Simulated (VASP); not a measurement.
# KScSe3 (Pm-3m) in VASP: notebook, part 2 of 2

VASP 6.6.1.

### Step 3. Relaxation of cell and atoms, PBEsol

This run uses another cell than the first one, of 27.60 Å³/atom.

The input, INCAR:

```
ALGO = Normal ; EDIFF = 1E-7
EDIFFG = -0.01 ; ENCUT = 500
GGA = PS ; GGA_COMPAT = False
IBRION = 2 ; ISIF = 3
ISMEAR = 1 ; LASPH = True
LCHARG = False ; LREAL = False
LWAVE = False ; NELM = 120
NELMIN = 4 ; NSW = 80
PREC = Accurate ; SIGMA = 0.02
```

The input, KPOINTS:

```
k-points
0
Gamma
  5 5 5
```

The input, POSCAR:

```
KScSe3
1.0
    5.1674177250      0.0000000000      0.0000000000
    0.0000000000      5.1674177250      0.0000000000
    0.0000000000      0.0000000000      5.1674177250
K Sc Se
1 1 3
Direct
    0.0000000000      0.0000000000      0.0000000000
    0.5000000000      0.5000000000      0.5000000000
    0.5000000000      0.5000000000      0.0000000000
    0.0000000000      0.5000000000      0.5000000000
    0.5000000000      0.0000000000      0.5000000000
```

Potentials or basis: VASP PAW PBE potentials, release 64 (K_sv, Sc_sv, Se).

Run with:

```
$ cat potpaw_PBE.64/K_sv/POTCAR potpaw_PBE.64/Sc_sv/POTCAR potpaw_PBE.64/Se/POTCAR > POTCAR
$ mpirun -np 1 vasp_std > vasp.out
```

OUTCAR:

```text
EDIFF = 1E-7
   EDIFFG = -0.01
   ENCUT = 500
   GGA = PS
   IBRION = 2
   ISIF = 3
   ISMEAR = 1
   LASPH = True
   LREAL = False
   NELM = 120
   NELMIN = 4
   NSW = 80
   PREC = Accurate

 ion  position               nearest neighbor table
   1  0.000  0.000  0.000-
   2  0.500  0.500  0.500-   3 2.58   4 2.58   5 2.58   3 2.58   5 2.58   4 2.58
   3  0.500  0.500  0.000-   2 2.58   2 2.58
   4  0.000  0.500  0.500-   2 2.58   2 2.58
   5  0.500  0.000  0.500-   2 2.58   2 2.58

  LATTYP: Found a simple cubic cell.
 ALAT       =     5.1674177250

  Lattice vectors:

 A1 = (   5.1674177250,   0.0000000000,   0.0000000000)
 A2 = (   0.0000000000,   5.1674177250,   0.0000000000)
 A3 = (   0.0000000000,   0.0000000000,   5.1674177250)

Analysis of symmetry for initial positions (statically):
=====================================================================
 Subroutine PRICEL returns:
 Original cell was already a primitive cell.

 Routine SETGRP: Setting up the symmetry group for a
 simple cubic supercell.

 Subroutine GETGRP returns: Found 48 space group operations
 (whereof 48 operations were pure point group operations)
 out of a pool of 48 trial point group operations.

The static configuration has the point symmetry O_h .

Analysis of symmetry for dynamics (positions and initial velocities):
=====================================================================
 Subroutine PRICEL returns:
 Original cell was already a primitive cell.

 Routine SETGRP: Setting up the symmetry group for a
 simple cubic supercell.

 Subroutine GETGRP returns: Found 48 space group operations
 (whereof 48 operations were pure point group operations)
 out of a pool of 48 trial point group operations.

The dynamic configuration has the point symmetry O_h .

 Subroutine INISYM returns: Found 48 space group operations
 (whereof 48 operations are pure point group operations),
 and found     1 'primitive' translations

----------------------------------------------------------------------------------------

                                     Primitive cell

  volume of cell :     137.9815

  direct lattice vectors                    reciprocal lattice vectors
     5.167417725  0.000000000  0.000000000     0.193520256  0.000000000  0.000000000
     0.000000000  5.167417725  0.000000000     0.000000000  0.193520256  0.000000000
     0.000000000  0.000000000  5.167417725     0.000000000  0.000000000  0.193520256

  length of vectors
     5.167417725  5.167417725  5.167417725     0.193520256  0.193520256  0.193520256

  position of ions in fractional coordinates (direct lattice)
     0.000000000  0.000000000  0.000000000
     0.500000000  0.500000000  0.500000000
     0.500000000  0.500000000  0.000000000
     0.000000000  0.500000000  0.500000000
     0.500000000  0.000000000  0.500000000

[... 101 lines left out ...]
 NGX is ok and might be reduce to    40
   NGX = 19   NGY = 19   NGZ = 19

--------------------------------------- Ionic step        1  -------------------------------------------

 number of electron      38.0000002 magnetization

 Free energy of the ion-electron system (eV)
  ---------------------------------------------------
  ext. energy  EPLUGINS =         0.00000000
  ---------------------------------------------------
  free energy    TOTEN  =       -24.24143556 eV

  energy without entropy =      -24.24060367  energy(sigma->0) =      -24.24115827

------------------------ aborting loop because EDIFF is reached ----------------------------------------

  FORCE on cell =-STRESS in cart. coord.  units (eV):
  Direction    XX          YY          ZZ          XY          YZ          ZX
  --------------------------------------------------------------------------------------
  -------------------------------------------------------------------------------------
  Total        0.1363303      0.1363303      0.1363303      0.0000000      0.0000000     -0.0000000
  in kB        1.5830055      1.5830055      1.5830055      0.0000000      0.0000000     -0.0000000
  external PRESSURE =       1.5830055 kB  Pullay stress =       0.0000000 kB

 VOLUME and BASIS-vectors are now :
 -----------------------------------------------------------------------------
  energy-cutoff  :      500.00
  volume of cell :      137.98
      direct lattice vectors                 reciprocal lattice vectors
     5.167417725  0.000000000  0.000000000     0.193520256  0.000000000  0.000000000
     0.000000000  5.167417725  0.000000000     0.000000000  0.193520256  0.000000000
     0.000000000  0.000000000  5.167417725     0.000000000  0.000000000  0.193520256

 POSITION                                       TOTAL-FORCE (eV/Angst)
 -----------------------------------------------------------------------------------
      0.00000      0.00000      0.00000         0.000000      0.000000      0.000000
      2.58371      2.58371      2.58371         0.000000      0.000000      0.000000
      2.58371      2.58371      0.00000         0.000000      0.000000      0.000000
      0.00000      2.58371      2.58371         0.000000      0.000000      0.000000
      2.58371      0.00000      2.58371         0.000000      0.000000      0.000000
 -----------------------------------------------------------------------------------
    total drift:                                0.000000      0.000000     -0.000000

  FREE ENERGIE OF THE ION-ELECTRON SYSTEM (eV)
  ---------------------------------------------------
  free  energy   TOTEN  =       -24.2414355626 eV

  energy  without entropy=      -24.2406036725  energy(sigma->0) =      -24.24115827

--------------------------------------- Ionic step        2  -------------------------------------------

 number of electron      38.0000002 magnetization

 Free energy of the ion-electron system (eV)
  ---------------------------------------------------
  ext. energy  EPLUGINS =         0.00000000
  ---------------------------------------------------
  free energy    TOTEN  =       -24.24168347 eV

  energy without entropy =      -24.24080134  energy(sigma->0) =      -24.24138943

 E-fermi :   1.2712     XC(G=0):  -8.9104

 val. band max:        1.2678380572   @ k =   0.2000   0.2000   0.2000
 cond. band min:       1.2751060869   @ k =   0.2000   0.2000   0.0000
 fundamental gap:      0.0072680297
 Fermi energy:         1.2712345587

 k-point     1 :       0.0000    0.0000    0.0000
  band No.  band energies     occupation
      1     -47.0966      2.00000
      2     -27.7490      2.00000
      3     -25.8732      2.00000
      4     -25.8732      2.00000
      5     -25.8732      2.00000
      6     -11.3073      2.00000
[... 249 lines left out ...]
     22       5.0419      0.00000
     23       5.0419      0.00000

------------------------ aborting loop because EDIFF is reached ----------------------------------------

  FORCE on cell =-STRESS in cart. coord.  units (eV):
  Direction    XX          YY          ZZ          XY          YZ          ZX
  --------------------------------------------------------------------------------------
  -------------------------------------------------------------------------------------
  Total       -0.0123642     -0.0123642     -0.0123642     -0.0000000      0.0000000     -0.0000000
  in kB       -0.1430020     -0.1430020     -0.1430020     -0.0000000      0.0000000     -0.0000000
  external PRESSURE =      -0.1430020 kB  Pullay stress =       0.0000000 kB

 VOLUME and BASIS-vectors are now :
 -----------------------------------------------------------------------------
  energy-cutoff  :      500.00
  volume of cell :      138.53
      direct lattice vectors                 reciprocal lattice vectors
     5.174214882  0.000000000 -0.000000000     0.193266036 -0.000000000 -0.000000000
     0.000000000  5.174214882  0.000000000    -0.000000000  0.193266036 -0.000000000
     0.000000000  0.000000000  5.174214882     0.000000000 -0.000000000  0.193266036

 POSITION                                       TOTAL-FORCE (eV/Angst)
 -----------------------------------------------------------------------------------
      0.00000      0.00000      0.00000        -0.000000     -0.000000      0.000000
      2.58711      2.58711      2.58711         0.000000     -0.000000      0.000000
      2.58711      2.58711     -0.00000        -0.000000      0.000000      0.000000
      0.00000      2.58711      2.58711        -0.000000      0.000000      0.000000
      2.58711      0.00000      2.58711        -0.000000      0.000000      0.000000
 -----------------------------------------------------------------------------------
    total drift:                                0.000000      0.000000     -0.000000

  FREE ENERGIE OF THE ION-ELECTRON SYSTEM (eV)
  ---------------------------------------------------
  free  energy   TOTEN  =       -24.2416834717 eV

  energy  without entropy=      -24.2408013438  energy(sigma->0) =      -24.24138943

 reached required accuracy - stopping structural energy minimisation
```

It took 31 s on 1 thread of Intel Xeon 6975P-C (Granite Rapids), shared host; peak memory 0.25 GiB.

What came out:

* Free energy: -24.2417 eV
* Relaxed volume: 27.71 Å³/atom
* Relaxed cell: a = 5.174 Å, b = 5.174 Å, c = 5.174 Å, α = 90.00°, β = 90.00°, γ = 90.00°
* Space group after relaxing (to 0.1 Å): Pm-3m (No. 221)
* Energy gained by relaxing: 0.0 meV/atom
* Ionic steps: 2
* Pressure after relaxing: 0.0 GPa
* Band gap on the k mesh: zero (bands 19 and 20 overlap by 0.65 eV)

Step by step:
```
step  energy change (eV)  largest force (eV/Å)  pressure (GPa)  volume (Å³)
   1              0.0000                0.0000            0.16       137.98
   2             -0.0002                0.0000           -0.01       138.53
```

Final structure:
```
CELL_PARAMETERS angstrom
5.17421 0.00000 0.00000
0.00000 5.17421 0.00000
0.00000 0.00000 5.17421
ATOMIC_POSITIONS crystal
K 0.00000 0.00000 0.00000
Sc 0.50000 0.50000 0.50000
Se 0.50000 0.50000 0.00000
Se 0.00000 0.50000 0.50000
Se 0.50000 0.00000 0.50000
```

Levels at points of the mesh, in eV from the Fermi level:
```
           k point  band 16  band 17  band 18  band 19  band 20  band 21  band 22  band 23
(0.00, 0.00, 0.00)    -0.38    -0.38     0.42     0.42     0.42     1.98     1.98     1.98
```

Caveat: the PAW data sets were made with another functional, which shifts forces and pressure a little.
